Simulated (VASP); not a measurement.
# From one sheet to two: 1T-TiS2 monolayer, part 7 of 7

What are the lattice, gap and band positions of 1T-TiS2 monolayer, and what does a second sheet change?

VASP 6.6.1; r2SCAN with rVV10, no spin polarisation; plane waves and PAW (Ti, S).

So far. Step 11 (A rigid stacking): Energy at zero smearing: -65.53530 eV.

### Step 13. Levels and bands of the bilayer

The same static run as for one sheet shows what the neighbour does to the levels.

The input, INCAR:

```
SYSTEM = TiS2
PREC = Normal
ENCUT = 350
EDIFF = 1E-06
NELM = 120
ISMEAR = 0
SIGMA = 0.03
LREAL = .FALSE.
ALGO = Normal
METAGGA = R2SCAN
LUSE_VDW = .TRUE.
IVDW_NL = 2
BPARAM = 11.95
CPARAM = 0.0093
LASPH = .TRUE.
NBANDS = 22
LORBIT = 11
LWAVE = .FALSE.
LCHARG = .FALSE.
KPAR = 4
IDIPOL = 3
LDIPOL = .TRUE.
DIPOL = 0.5 0.5 0.5
LVHAR = .TRUE.
LVACPOTAV = .TRUE.
NEDOS = 1500
```

The input, POSCAR:

```
TiS2
1.0
    3.4025475763      0.0000000000      0.0000000000
   -1.7012737881      2.9466926386      0.0000000000
    0.0000000000      0.0000000000     25.7424374952
Ti S
2 4
Direct
    0.0000000000      0.0000000000      0.3881522407
    0.0000000000      0.0000000000      0.6118477593
    0.3333333300      0.6666666700      0.3332861685
    0.6666666700      0.3333333300      0.4428412085
    0.3333333300      0.6666666700      0.5571587915
    0.6666666700      0.3333333300      0.6667138315
```

The input, KPOINTS:

```
Automatic mesh
0
Gamma
12 12 1
0 0 0
```

The input, KPOINTS_OPT:

```
Line mode
14
Line-mode
Reciprocal
  0.00000000   0.00000000   0.00000000 GAMMA
  0.50000000   0.00000000   0.00000000 M

  0.50000000   0.00000000   0.00000000 M
  0.33333333   0.33333333   0.00000000 K

  0.33333333   0.33333333   0.00000000 K
  0.00000000   0.00000000   0.00000000 GAMMA
```

PAW data sets: Ti and S (PBE family, release 64).

Started as:

```sh
$ mpirun -np 4 vasp_std
```

The log of the run:

```text
[... set-up lines as in an earlier step ...]
 entering main loop
       N       E                     dE             d eps       ncg     rms          rms(c)
Total rVV10 correction in eV:      0.8521001    41.0300790
Total rVV10 correction in eV:      0.8521001    41.0300790
Total rVV10 correction in eV:      0.8521001    41.0300790
Total rVV10 correction in eV:      0.8521001    41.0300790
DAV:   1     0.219192462260E+03    0.21919E+03   -0.92178E+03   836   0.848E+02
DAV:   2    -0.347836846391E+02   -0.25398E+03   -0.24670E+03  1206   0.217E+02
DAV:   3    -0.767825205836E+02   -0.41999E+02   -0.40294E+02  1106   0.998E+01
DAV:   4    -0.783623766541E+02   -0.15799E+01   -0.15438E+01  1030   0.228E+01
DAV:   5    -0.784167839415E+02   -0.54407E-01   -0.54397E-01  1122   0.432E+00    0.257E+01
Total rVV10 correction in eV:      0.8655107    41.0314575
Total rVV10 correction in eV:      0.8655107    41.0314575
Total rVV10 correction in eV:      0.8655107    41.0314575
Total rVV10 correction in eV:      0.8655107    41.0314575
DAV:   6    -0.666411286708E+02    0.11776E+02   -0.52842E+01  1106   0.453E+01    0.144E+01
Total rVV10 correction in eV:      0.8581385    41.0335460
Total rVV10 correction in eV:      0.8581385    41.0335460
Total rVV10 correction in eV:      0.8581385    41.0335460
Total rVV10 correction in eV:      0.8581385    41.0335460
DAV:   7    -0.666247449048E+02    0.16384E-01   -0.23837E+01  1082   0.412E+01    0.112E+01
Total rVV10 correction in eV:      0.8624424    41.0311754
Total rVV10 correction in eV:      0.8624424    41.0311754
Total rVV10 correction in eV:      0.8624424    41.0311754
Total rVV10 correction in eV:      0.8624424    41.0311754
DAV:   8    -0.657435328253E+02    0.88121E+00   -0.10385E+01  1036   0.229E+01    0.418E+00
Total rVV10 correction in eV:      0.8635429    41.0316475
Total rVV10 correction in eV:      0.8635429    41.0316475
Total rVV10 correction in eV:      0.8635429    41.0316475
Total rVV10 correction in eV:      0.8635429    41.0316475
DAV:   9    -0.655618503386E+02    0.18168E+00   -0.17827E+00  1042   0.108E+01    0.116E+00
Total rVV10 correction in eV:      0.8643552    41.0313492
Total rVV10 correction in eV:      0.8643552    41.0313492
Total rVV10 correction in eV:      0.8643552    41.0313492
Total rVV10 correction in eV:      0.8643552    41.0313492
DAV:  10    -0.655493719779E+02    0.12478E-01   -0.83437E-02  1216   0.227E+00    0.888E-01
Total rVV10 correction in eV:      0.8664081    41.0312425
Total rVV10 correction in eV:      0.8664081    41.0312425
Total rVV10 correction in eV:      0.8664081    41.0312425
Total rVV10 correction in eV:      0.8664081    41.0312425
DAV:  11    -0.655511383316E+02   -0.17664E-02   -0.14599E-02  1170   0.716E-01    0.554E-01
Total rVV10 correction in eV:      0.8697349    41.0310753
Total rVV10 correction in eV:      0.8697349    41.0310753
Total rVV10 correction in eV:      0.8697349    41.0310753
Total rVV10 correction in eV:      0.8697349    41.0310753
DAV:  12    -0.655519787406E+02   -0.84041E-03   -0.53502E-03  1018   0.567E-01    0.301E-01
Total rVV10 correction in eV:      0.8699121    41.0309942
Total rVV10 correction in eV:      0.8699121    41.0309942
Total rVV10 correction in eV:      0.8699121    41.0309942
Total rVV10 correction in eV:      0.8699121    41.0309942
DAV:  13    -0.655520405561E+02   -0.61815E-04   -0.33043E-04   950   0.113E-01    0.260E-01
Total rVV10 correction in eV:      0.8700783    41.0308068
Total rVV10 correction in eV:      0.8700783    41.0308068
Total rVV10 correction in eV:      0.8700783    41.0308068
Total rVV10 correction in eV:      0.8700783    41.0308068
DAV:  14    -0.655524815403E+02   -0.44098E-03   -0.23463E-04   842   0.100E-01    0.750E-02
Total rVV10 correction in eV:      0.8706634    41.0305394
Total rVV10 correction in eV:      0.8706634    41.0305394
Total rVV10 correction in eV:      0.8706634    41.0305394
Total rVV10 correction in eV:      0.8706634    41.0305394
DAV:  15    -0.655529747720E+02   -0.49323E-03   -0.67602E-04   924   0.153E-01    0.823E-02
Total rVV10 correction in eV:      0.8711051    41.0304133
Total rVV10 correction in eV:      0.8711051    41.0304133
Total rVV10 correction in eV:      0.8711051    41.0304133
Total rVV10 correction in eV:      0.8711051    41.0304133
DAV:  16    -0.655531690213E+02   -0.19425E-03   -0.84393E-05   906   0.686E-02    0.572E-02
Total rVV10 correction in eV:      0.8716123    41.0302691
Total rVV10 correction in eV:      0.8716123    41.0302691
Total rVV10 correction in eV:      0.8716123    41.0302691
Total rVV10 correction in eV:      0.8716123    41.0302691
DAV:  17    -0.655534437847E+02   -0.27476E-03   -0.10189E-04   836   0.682E-02    0.341E-02
Total rVV10 correction in eV:      0.8719048    41.0301346
Total rVV10 correction in eV:      0.8719048    41.0301346
Total rVV10 correction in eV:      0.8719048    41.0301346
Total rVV10 correction in eV:      0.8719048    41.0301346
DAV:  18    -0.655537367477E+02   -0.29296E-03   -0.87635E-05   890   0.658E-02    0.232E-02
Total rVV10 correction in eV:      0.8719345    41.0301082
Total rVV10 correction in eV:      0.8719345    41.0301082
Total rVV10 correction in eV:      0.8719345    41.0301082
Total rVV10 correction in eV:      0.8719345    41.0301082
DAV:  19    -0.655538152777E+02   -0.78530E-04   -0.89070E-06   918   0.184E-02    0.302E-02
Total rVV10 correction in eV:      0.8720242    41.0300611
Total rVV10 correction in eV:      0.8720242    41.0300611
Total rVV10 correction in eV:      0.8720242    41.0300611
Total rVV10 correction in eV:      0.8720242    41.0300611
DAV:  20    -0.655540537061E+02   -0.23843E-03   -0.40599E-05   842   0.261E-02    0.683E-03
Total rVV10 correction in eV:      0.8720101    41.0300661
Total rVV10 correction in eV:      0.8720101    41.0300661
Total rVV10 correction in eV:      0.8720101    41.0300661
Total rVV10 correction in eV:      0.8720101    41.0300661
DAV:  21    -0.655540914081E+02   -0.37702E-04   -0.11623E-05   926   0.229E-02    0.115E-02
Total rVV10 correction in eV:      0.8719552    41.0300729
Total rVV10 correction in eV:      0.8719552    41.0300729
Total rVV10 correction in eV:      0.8719552    41.0300729
Total rVV10 correction in eV:      0.8719552    41.0300729
DAV:  22    -0.655541083484E+02   -0.16940E-04   -0.34084E-06   748   0.150E-02    0.213E-03
Total rVV10 correction in eV:      0.8719257    41.0300910
Total rVV10 correction in eV:      0.8719257    41.0300910
Total rVV10 correction in eV:      0.8719257    41.0300910
Total rVV10 correction in eV:      0.8719257    41.0300910
DAV:  23    -0.655541219837E+02   -0.13635E-04   -0.24487E-06   664   0.107E-02    0.493E-03
Total rVV10 correction in eV:      0.8719140    41.0301067
Total rVV10 correction in eV:      0.8719140    41.0301067
Total rVV10 correction in eV:      0.8719140    41.0301067
Total rVV10 correction in eV:      0.8719140    41.0301067
DAV:  24    -0.655541316151E+02   -0.96314E-05   -0.17111E-06   638   0.968E-03    0.354E-03
Total rVV10 correction in eV:      0.8719092    41.0301111
Total rVV10 correction in eV:      0.8719092    41.0301111
Total rVV10 correction in eV:      0.8719092    41.0301111
Total rVV10 correction in eV:      0.8719092    41.0301111
DAV:  25    -0.655541337959E+02   -0.21808E-05   -0.47901E-07   482   0.569E-03    0.251E-03
Total rVV10 correction in eV:      0.8719111    41.0301032
Total rVV10 correction in eV:      0.8719111    41.0301032
Total rVV10 correction in eV:      0.8719111    41.0301032
Total rVV10 correction in eV:      0.8719111    41.0301032
DAV:  26    -0.655541360784E+02   -0.22825E-05   -0.31592E-07   462   0.479E-03    0.346E-03
Total rVV10 correction in eV:      0.8719126    41.0300961
Total rVV10 correction in eV:      0.8719126    41.0300961
Total rVV10 correction in eV:      0.8719126    41.0300961
Total rVV10 correction in eV:      0.8719126    41.0300961
DAV:  27    -0.655541387205E+02   -0.26421E-05   -0.60495E-07   512   0.663E-03    0.393E-03
Total rVV10 correction in eV:      0.8719104    41.0300952
Total rVV10 correction in eV:      0.8719104    41.0300952
Total rVV10 correction in eV:      0.8719104    41.0300952
Total rVV10 correction in eV:      0.8719104    41.0300952
DAV:  28    -0.655541392701E+02   -0.54961E-06   -0.12906E-07   418   0.350E-03
 [... a notice as in an earlier step ...]

Total rVV10 correction in eV:      0.8719087    41.0300924
Total rVV10 correction in eV:      0.8719087    41.0300924
Total rVV10 correction in eV:      0.8719087    41.0300924
Total rVV10 correction in eV:      0.8719087    41.0300924
Total rVV10 correction in eV:      0.8719088    41.0300943
Total rVV10 correction in eV:      0.8719088    41.0300943
Total rVV10 correction in eV:      0.8719088    41.0300943
Total rVV10 correction in eV:      0.8719088    41.0300943
   1 F= -.65554139E+02 E0= -.65554130E+02  d E =-.178354E-04
 Start KPOINTS_OPT (optional k-point list driver)
k-point batch [1-19\42]
       N       E                     dE             ncg
DAV:   1     0.136122890868E+03   -0.10205E+05      836
DAV:   2    -0.362149571899E+04   -0.37576E+04     1018
DAV:   3    -0.427883223007E+04   -0.65734E+03     1144
DAV:   4    -0.431203828306E+04   -0.33206E+02      968
DAV:   5    -0.431411691255E+04   -0.20786E+01     1042
DAV:   6    -0.431450488231E+04   -0.38797E+00     1064
DAV:   7    -0.431452520268E+04   -0.20320E-01     1032
DAV:   8    -0.431452554967E+04   -0.34699E-03      974
DAV:   9    -0.431452557504E+04   -0.25367E-04      654
DAV:  10    -0.431452557561E+04   -0.56993E-06      474
[...]
k-point batch [39-42\42]
       N       E                     dE             ncg
DAV:   1     0.116356332437E+05   -0.16616E+03      176
DAV:   2     0.109148903599E+05   -0.72074E+03      214
DAV:   3     0.107980103432E+05   -0.11688E+03      264
DAV:   4     0.107860719947E+05   -0.11938E+02      230
DAV:   5     0.107847749949E+05   -0.12970E+01      218
DAV:   6     0.107847503668E+05   -0.24628E-01      238
DAV:   7     0.107847490781E+05   -0.12888E-02      232
DAV:   8     0.107847490575E+05   -0.20645E-04      178
DAV:   9     0.107847490563E+05   -0.11869E-05      152
DAV:  10     0.107847490562E+05   -0.40924E-07      100
```

Elapsed: 3.8 min, on 4 MPI ranks of AMD EPYC 7R43, shared host; peak memory 1.2 GiB; 12 min of CPU time.

OUTCAR, selected parts (step 13):

```text
   NELECT =      32.0000    total number of electrons

 E-fermi :  -1.6403

 k-point     1 :       0.0000    0.0000    0.0000
  band No.  band energies     occupation
    ...
     12      -2.5482      2.00000
     13      -1.7689      2.00000
     14      -1.7689      2.00000
     15      -1.6948      1.98974
     16      -1.6948      1.98971
     17      -1.1905      0.00000
     18      -1.1905      0.00000
     19      -1.1839      0.00000
     20      -1.1839      0.00000
     21      -0.5451      0.00000
    ...

  Total       -0.0491061     -0.0491061     -0.0665069     -0.0000000     -0.0000000     -0.0000000
  in kB       -0.3048299     -0.3048299     -0.4128465     -0.0000000     -0.0000000     -0.0000000
  external PRESSURE =      -0.3408354 kB  Pullay stress =       0.0000000 kB

 POSITION                                       TOTAL-FORCE (eV/Angst)
 -----------------------------------------------------------------------------------
      0.00000      0.00000      9.99198         0.000000      0.000000     -0.012147
      0.00000      0.00000     15.75045        -0.000000     -0.000000      0.012147
     -0.00000      1.96446      8.57960         0.000000      0.000000      0.013196
      1.70127      0.98223     11.39981        -0.000000      0.000000      0.001902
     -0.00000      1.96446     14.34263        -0.000000      0.000000     -0.001902
      1.70127      0.98223     17.16284         0.000000      0.000000     -0.013196
 -----------------------------------------------------------------------------------
    total drift:                                0.000000      0.000000      0.000000

  FREE ENERGIE OF THE ION-ELECTRON SYSTEM (eV)
  ---------------------------------------------------
  free  energy   TOTEN  =       -65.5541392701 eV

  energy  without entropy=      -65.5541214347  energy(sigma->0) =      -65.55413035

 vacuum level on the upper side and lower side of the slab         4.316         4.316

[... 8 parts as in an earlier step ...]

[... 10 further parts left out ...]
```

Numbers from this step:

```
electronic steps                                  : 28
free energy (TOTEN)                               : -65.5541 eV
Fermi energy                                      : -1.640 eV
least gap on mesh and path                        : 0.1118 eV
least direct gap on mesh and path                 : 0.5043 eV
dipole moment                                     : 0, 0, 0 e·Å
vacuum levels                                     : 4.316, 4.316 eV
ionisation potentials of the upper and lower face : 6.011, 6.011 eV
electron affinities of the upper and lower face   : 5.899, 5.899 eV
```

Electronic bands along the path, in eV, zero at the valence-band top; v1 is the highest filled band, c1 the lowest empty one:

```tsv
point	v4	v3	v2	v1	c1	c2	c3	c4
Γ	-0.07	-0.07	0.00	0.00	0.50	0.50	0.51	0.51
0.46 of the way	-1.29	-1.28	-1.19	-0.82	0.51	0.58	1.52	1.55
M	-2.35	-1.75	-1.62	-1.48	0.11	0.24	1.56	1.57
0.46 of the way	-2.57	-2.39	-2.28	-1.95	0.71	0.85	1.62	1.64
K	-2.69	-2.67	-2.51	-2.51	1.25	1.26	1.65	1.65
0.46 of the way	-2.33	-2.31	-1.36	-1.19	0.88	0.96	1.37	1.54
Γ	-0.07	-0.07	0.00	0.00	0.50	0.50	0.51	0.51
```

Of the projections kept (Ti, S), the largest for each band there; the rest of the weight can lie on other orbitals:

```tsv
point	v4	v3	v2	v1	c1	c2	c3	c4
Γ	S 0.91	S 0.91	S 0.91	S 0.91	Ti 1.00	Ti 1.00	Ti 1.00	Ti 1.00
M	S 0.78	S 0.80	S 0.78	S 0.78	Ti 0.91	Ti 0.87	Ti 1.00	Ti 1.00
K	S 0.62	S 0.72	S 0.59	S 0.59	Ti 0.98	Ti 0.98	Ti 0.91	Ti 0.91
Γ	S 0.91	S 0.91	S 0.91	S 0.91	Ti 1.00	Ti 1.00	Ti 1.00	Ti 1.00
```

Zero at the Fermi level. The planar average of the electrostatic potential by height:

height (Å), planar average of the electrostatic potential (eV) and a bar from the least value:
```
        0        6.0 ##############################
        1        6.0 ##############################
        2        6.0 ##############################
        3        6.0 ##############################
        4        6.0 ##############################
        5        6.0 ##############################
        6        5.9 ##############################
        7        5.7 ##############################
        8       -1.8 #################
        9       -8.6 #####
       10       -4.0 #############
       11       -8.9 ####
       12       -1.3 ##################
       13        5.1 ############################
       14       -7.4 #######
       15       -5.0 ###########
       16       -3.7 #############
       17      -11.5 
       18        2.8 #########################
       19        5.8 ##############################
       20        6.0 ##############################
       21        6.0 ##############################
       22        6.0 ##############################
       23        6.0 ##############################
       24        6.0 ##############################
       25        6.0 ##############################
```

Density of states in the PAW spheres, an atom over height of the layer and energy from the Fermi level.

Ten even steps from '_' (0.00 states/eV) to '@' (2.09 states/eV), each cell a mean:
```
__**____**__
____________
____________
..__....__..
............
--::::::::--
::::::::::::
::::::::::::
::==::::==::
++@@++++@@++
..::....::..
..::....::..
--==::::==--
..--::::--..
............
____________
____________
____________
____________
____________
____________
____________
```
Columns: height of the layer (Å) from 8.6 to 17.2 (not evenly spaced); rows upwards: energy from the Fermi level (eV) from -7.9 to 0.5.

The map of layer states is cut here 0.5 eV above the Fermi level, so it leaves out the states above that.

The vacuum level lies 6.01 eV above the highest filled level at the upper face; both faces agree, as the slab has next to no dipole.

The program found no field-free point at its default tolerance, but its printed level agrees with the flat part of the planar average.

### Step 14. Derived quantities

This step: monolayer and bilayer, r2SCAN + rVV10; plane waves and PAW (VASP 6.6.1).

This step runs nothing: it gathers the runs above.

Numbers from this step:

| Item | Value |
| --- | --- |
| polarisability per area of the slab or monolayer | 0.3786 Å |
| binding energy | -20.72 meV/Å² |
| interlayer gap | 2.943 Å |
| bilayer gap | 0.1118 eV |
| bilayer level below vacuum | 6.011 eV |
| lattice a | 3.403 Å |
| lattice b | 3.403 Å |
| thickness | 2.821 Å |
| monolayer gap | 0.1822 eV |
| ionisation potential at the upper face | 6.002 eV |

VASP counts both for electrons: a positive EFIELD is a field along -c, and a positive dipole, in electrons times A, points along -c. Field, by row:

```tsv
EFIELD (eV/Å)	dipole along z of the monolayer (e Å)	energy change of the monolayer (eV)
-0.1	-0.02636	-0.001321
0	0	0
0.1	0.02636	-0.001321
```

Rigid sheets, 3.1 Å apart. Stackings, by row:

```tsv
stacking	energy above the lowest (meV/Å²)
same orientation, shift 0.00 0.00	0
turned by 180 degrees, shift 0.33 0.67	1.374
same orientation, shift 0.67 0.33	2.487
turned by 180 degrees, shift 0.00 0.00	11.24
same orientation, shift 0.33 0.67	11.33
```

The polarisability is the slope of the dipole against the field, as a volume for each unit of area.

### Step 15. Summary of results

- lattice a: 3.40 Å
- monolayer gap: 0.182 eV
- binding energy: -20.7 meV/Å²
- interlayer gap: 2.94 Å
- bilayer gap: 0.112 eV
- polarisability per area of the slab or monolayer: 0.379 Å

The monolayer relaxes to a = 3.403 Å and has a gap of 0.18 eV. The ionisation potential is 6.00 eV at both faces. Of 5 rigid stackings the lowest has the upper sheet in the same orientation and shifted by (0.00, 0.00) in cell vectors, and the highest lies 11.3 meV/Å² above it. Relaxed, the sheets lie 2.94 Å apart and bind by 20.7 meV/Å². The second sheet narrows the gap, to 0.11 eV. All runs are without spin polarisation. The bilayer keeps the monolayer's lattice, and only high-symmetry stackings were tried. Semilocal gaps are too small. A relaxation stopped short of its threshold, at a residual force of 0.01 eV/Å, so the energy of that state, where it is used, is an upper bound.

[Lines on the potential files, build, host, timing and source positions are cut from VASP's logs without a mark.]

[Logs are printed without paths, hosts, clocks, repeated set-up lines and the standing remarks that a program may print on its own settings, such as how far it seeks lower states.]

[Hosts, paths, dates, database ids (printed as entryN), source tags and the programs' standing remarks are cut or masked in the printed files.]

[Runs that stopped without an error message from VASP are left out.]

[In band tables of VASP the shares of atoms and orbitals are scaled to a sum of 1 inside the atoms' spheres.]
